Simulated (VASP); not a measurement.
All values below come from PBE GGA with D3 dispersion (Becke-Johnson damping), VASP's PBE PAW potentials (set 64) (plane waves; VASP).

VASP ran on this input.

### INCAR
```
IDIPOL = 3
LASPH = .TRUE.
LVHAR = .TRUE.
EDIFF = 1E-6
LCHARG = .FALSE.
LDIPOL = .TRUE.
SIGMA = 0.1
DIPOL = 0.5 0.5 0.5
LORBIT = 11   ! lm-projected
PREC = Normal
NELM = 100   ! most electronic steps
LWAVE = .FALSE.
LREAL = Auto   ! projection in real space or not
SYSTEM = C on Ag
ISMEAR = 1   ! Methfessel-Paxton
IVDW = 12
ENCUT = 450
LMAXMIX = 4   ! l cut-off of mixed one-centre charges
GGA = PE   ! PBE
NELMIN = 4
SYMPREC = 1E-4
ALGO = Normal
```

### KPOINTS
```
Automatic mesh
0
Gamma
6 6 1
0 0 0
```

**POSCAR**
```
C on Ag
1.0
  4.9200000000   0.0000000000   0.0000000000
 -2.4600000000   4.2608450000   0.0000000000
  0.0000000000   0.0000000000  24.9840880000
Ag C
12 8
Cart
  0.0000000000   0.0000000000   7.3582057839
  1.6398407699   0.0000000000   9.7496019487
  0.8210414239   1.4220854659  12.1032297701
  0.0000000000   0.0000000000  14.4520929810
 -0.0000024600   2.8405647536   7.3670425484
  1.6400796150   2.8407012306   9.7496019487
  3.2779171521   0.0000000000  12.1032297701
 -0.0000024600   2.8405647536  14.4730114933
  2.4600024600   1.4202802464   7.3670425484
 -0.8199203850   1.4201437694   9.7496019487
 -1.6389585761   2.8387595341  12.1032297701
  2.4600024600   1.4202802464  14.4730114933
  1.2296862944   0.7097515086  17.6675469779
 -0.0001803123   1.4198153273  17.6675469779
 -0.0000024600   2.8405647536  17.6615215304
 -1.2303087856   3.5510934914  17.6675469779
  3.6904915579   0.7100680795  17.6675469779
  2.4600024600   1.4202802464  17.6615215304
  2.4598147677   2.8410296727  17.6675469779
  1.2304964779   3.5507769205  17.6675469779
```

POTCAR, in this order: Ag C (PBE.64 set). Program: vasp_std. Read from the step before: WAVECAR.

Output

OUTCAR:
```
 ion  position               nearest neighbor table
   1  0.000  0.000  0.295-   5 2.84   9 2.84   9 2.84   5 2.84   9 2.84   5 2.84   2 2.90   6 2.90
                            10 2.90
   2  0.333  0.000  0.390-  10 2.84   6 2.84  10 2.84   6 2.84  10 2.84   6 2.84   7 2.87   3 2.87
                            11 2.87   5 2.89   9 2.89   1 2.90
   3  0.334  0.334  0.484-  11 2.84  11 2.84   7 2.84   7 2.84   7 2.84  11 2.84   4 2.87   6 2.87
                            10 2.87   2 2.87  12 2.88   8 2.88
   4  0.000  0.000  0.578-   8 2.84  12 2.84  12 2.84   8 2.84  12 2.84   8 2.84   7 2.87  11 2.87
                             3 2.87
   5  0.333  0.667  0.295-   9 2.84   9 2.84   9 2.84   1 2.84   1 2.84   1 2.84   2 2.89  10 2.89
                             6 2.89
   6  0.667  0.667  0.390-   2 2.84  10 2.84   2 2.84  10 2.84  10 2.84   2 2.84   3 2.87  11 2.87
                             7 2.87   5 2.89   9 2.89   1 2.90
   7  0.666  0.000  0.484-   3 2.84  11 2.84   3 2.84  11 2.84   3 2.84  11 2.84   4 2.87   2 2.87
                            10 2.87   6 2.87  12 2.88   8 2.88
   8  0.333  0.667  0.579-  12 2.84  12 2.84  12 2.84   4 2.84   4 2.84   4 2.84  11 2.88   7 2.88
                             3 2.88
   9  0.667  0.333  0.295-   5 2.84   5 2.84   5 2.84   1 2.84   1 2.84   1 2.84  10 2.89   2 2.89
                             6 2.89
  10  0.000  0.333  0.390-   2 2.84   6 2.84   2 2.84   6 2.84   6 2.84   2 2.84  11 2.87   3 2.87
                             7 2.87   9 2.89   5 2.89   1 2.90
  11  0.000  0.666  0.484-   3 2.84   3 2.84   7 2.84   7 2.84   7 2.84   3 2.84   4 2.87  10 2.87
                             6 2.87   2 2.87   8 2.88  12 2.88
  12  0.667  0.333  0.579-   8 2.84   8 2.84   8 2.84   4 2.84   4 2.84   4 2.84   7 2.88  11 2.88
                             3 2.88
  13  0.333  0.167  0.707-  16 1.42  14 1.42  18 1.42
  14  0.167  0.333  0.707-  17 1.42  13 1.42  15 1.42
  15  0.333  0.667  0.707-  16 1.42  20 1.42  14 1.42
  16  0.167  0.833  0.707-  13 1.42  19 1.42  15 1.42
  17  0.833  0.167  0.707-  14 1.42  20 1.42  18 1.42
  18  0.667  0.333  0.707-  17 1.42  13 1.42  19 1.42
  19  0.833  0.667  0.707-  20 1.42  16 1.42  18 1.42
  20  0.667  0.833  0.707-  19 1.42  17 1.42  15 1.42
  LATTYP: Found a hexagonal cell.
 ALAT       =     4.9200000000
 C/A-ratio  =     5.0780666667
 Subroutine PRICEL returns:
 Original cell was already a primitive cell.
 Subroutine GETGRP returns: Found  6 space group operations
The static configuration has the point symmetry C_3v.
...
```

File OSZICAR:
```
       N       E                     dE             d eps       ncg     rms          rms(c)
DAV:   1    -0.104013210468E+03   -0.10401E+03   -0.20947E-03  1878   0.354E-01    0.605E-02
DAV:   2    -0.104016949266E+03   -0.37388E-02   -0.36382E-02  1934   0.151E+00    0.200E-01
DAV:   3    -0.104012818749E+03    0.41305E-02   -0.17669E-02  1952   0.104E+00    0.186E-02
DAV:   4    -0.104012771689E+03    0.47060E-04   -0.20152E-04  1530   0.912E-02    0.828E-03
DAV:   5    -0.104012769593E+03    0.20966E-05   -0.20909E-05  1426   0.181E-02    0.541E-03
DAV:   6    -0.104012766872E+03    0.27211E-05   -0.13743E-06  1004   0.743E-03    0.443E-03
DAV:   7    -0.104012763610E+03    0.32613E-05   -0.17628E-06   988   0.917E-03    0.233E-03
DAV:   8    -0.104012762463E+03    0.11468E-05   -0.18446E-06  1052   0.624E-03    0.867E-04
DAV:   9    -0.104012762569E+03   -0.10553E-06   -0.11650E-06  1024   0.294E-03
   1 F= -.11105574E+03 E0= -.11105372E+03  d E =-.604617E-02
```

**OUTCAR**
```
------------------------ aborting loop because EDIFF is reached ----------------------------------------
 Edisp (eV)   -7.04297
  FORCE on cell =-STRESS in cart. coord.  units (eV):
  Direction    XX          YY          ZZ          XY          YZ          ZX
  --------------------------------------------------------------------------------------
  Total       4.87057     4.87057    -0.21546     0.00000     0.00000     0.00000
  in kB      14.89930    14.89930    -0.65911     0.00000     0.00000     0.00000
  external pressure =        9.71 kB  Pullay stress =        0.00 kB
  volume of cell :      523.75
      direct lattice vectors                 reciprocal lattice vectors
     4.920000000  0.000000000  0.000000000     0.203252033  0.117347615  0.000000000
    -2.460000000  4.260845000  0.000000000     0.000000000  0.234695231  0.000000000
     0.000000000  0.000000000 24.984088000     0.000000000  0.000000000  0.040025475
 POSITION                                       TOTAL-FORCE (eV/Angst)
 -----------------------------------------------------------------------------------
      0.00000      0.00000      7.35821         0.000000      0.000000      0.025449
      1.63984      0.00000      9.74960        -0.016645      0.000000     -0.015768
      0.82104      1.42209     12.10323        -0.003978     -0.006890     -0.017998
      0.00000      0.00000     14.45209         0.000000     -0.000000      0.005843
     -0.00000      2.84056      7.36704         0.000000     -0.000000      0.007626
      1.64008      2.84070      9.74960         0.008323      0.014415     -0.015768
      3.27792      0.00000     12.10323         0.007956     -0.000000     -0.017998
     -0.00000      2.84056     14.47301         0.000000      0.000000      0.001449
      2.46000      1.42028      7.36704         0.000000      0.000000      0.007626
     -0.81992      1.42014      9.74960         0.008323     -0.014415     -0.015768
     -1.63896      2.83876     12.10323        -0.003978      0.006890     -0.017998
      2.46000      1.42028     14.47301         0.000000      0.000000      0.001449
      1.22969      0.70975     17.66755        -0.005830      0.015339      0.003172
     -0.00018      1.41982     17.66755         0.016199      0.002621      0.003172
     -0.00000      2.84056     17.66152         0.000000      0.000000      0.016410
     -1.23031      3.55109     17.66755        -0.005830     -0.015339      0.003172
      3.69049      0.71007     17.66755        -0.010369     -0.012718      0.003172
      2.46000      1.42028     17.66152         0.000000      0.000000      0.016410
      2.45981      2.84103     17.66755         0.016199     -0.002621      0.003172
      1.23050      3.55078     17.66755        -0.010369      0.012718      0.003172
 -----------------------------------------------------------------------------------
    total drift:                                0.000003      0.000006     -0.002825
  FREE ENERGIE OF THE ION-ELECTRON SYSTEM (eV)
  ---------------------------------------------------
  free  energy   TOTEN  =      -111.0557351243 eV

  energy  without entropy=     -111.0496889547  energy(sigma->0) =     -111.05371973

 total charge

# of ion       s       p       d       tot
------------------------------------------
    1        0.438   0.240   9.172   9.851
    2        0.428   0.312   9.169   9.908
    3        0.428   0.315   9.171   9.913
    4        0.441   0.246   9.178   9.865
    5        0.439   0.241   9.172   9.852
    6        0.428   0.312   9.169   9.908
    7        0.428   0.315   9.171   9.913
    8        0.440   0.245   9.177   9.862
    9        0.439   0.241   9.172   9.852
   10        0.428   0.312   9.169   9.908
   11        0.428   0.315   9.171   9.913
   12        0.440   0.245   9.177   9.862
   13        0.867   1.795   0.000   2.662
   14        0.867   1.795   0.000   2.662
   15        0.866   1.794   0.000   2.660
   16        0.867   1.795   0.000   2.662
   17        0.867   1.795   0.000   2.662
   18        0.866   1.794   0.000   2.660
   19        0.867   1.795   0.000   2.662
   20        0.867   1.795   0.000   2.662
--------------------------------------------------
tot         12.137  17.697 110.067 139.902
```
(Selected blocks of OUTCAR.)

File OUTCAR:
```
 val. band max:        1.7866605277   @ k =   0.3333   0.3333   0.0000

 cond. band min:       1.9144695241   @ k =   0.1667   0.1667   0.0000


 Fermi energy:         1.8927722720

 k-point     1 :       0.0000    0.0000    0.0000
  band No.  band energies     occupation
      1     -17.7599      2.00000
      2     -12.4833      2.00000
      3     -12.4794      2.00000
      4     -12.4794      2.00000
      5     -11.4672      2.00000
      6     -11.4551      2.00000
      7     -11.4550      2.00000
      8      -6.0998      2.00000
      9      -5.6457      2.00000
     10      -4.7865      2.00000
     11      -4.6075      2.00000
     12      -4.6070      2.00000
     13      -4.6069      2.00000
     14      -4.5185      2.00000
     15      -4.3634      2.00000
     16      -3.8002      2.00000
     17      -3.7956      2.00000
     18      -3.7797      2.00000
     19      -3.7797      2.00000
     20      -3.7693      2.00000
     21      -3.7692      2.00000
     22      -3.4386      2.00000
     23      -3.4386      2.00000
     24      -3.4120      2.00000
     25      -3.4120      2.00000
     26      -3.2557      2.00000
     27      -3.2483      2.00000
     28      -3.2011      2.00000
     29      -3.1936      2.00000
     30      -3.0722      2.00000
     31      -2.9221      2.00000
     32      -2.9221      2.00000
     33      -2.8562      2.00000
     34      -2.8562      2.00000
     35      -2.8504      2.00000
     36      -2.8434      2.00000
     37      -2.8434      2.00000
     38      -2.8102      2.00000
     39      -2.8102      2.00000
     40      -2.6912      2.00000
     41      -2.6912      2.00000
     42      -2.6085      2.00000
     43      -2.6085      2.00000
     44      -2.5961      2.00000
     45      -2.5961      2.00000
     46      -2.5510      2.00000
     47      -2.5510      2.00000
     48      -2.4734      2.00000
     49      -2.4734      2.00000
     50      -2.4547      2.00000
     51      -2.4547      2.00000
...
```

At this cut-off the stress carries a Pulay error, which pulls relaxed volumes low.

The cell is one graphene layer on a four-layer silver slab. Both share graphene's in-plane lattice, so the silver is compressed in the plane, which shows in the stress. The stack is a metal: the space between the printed band edges comes from the coarse 6×6 k-mesh and is no real gap.
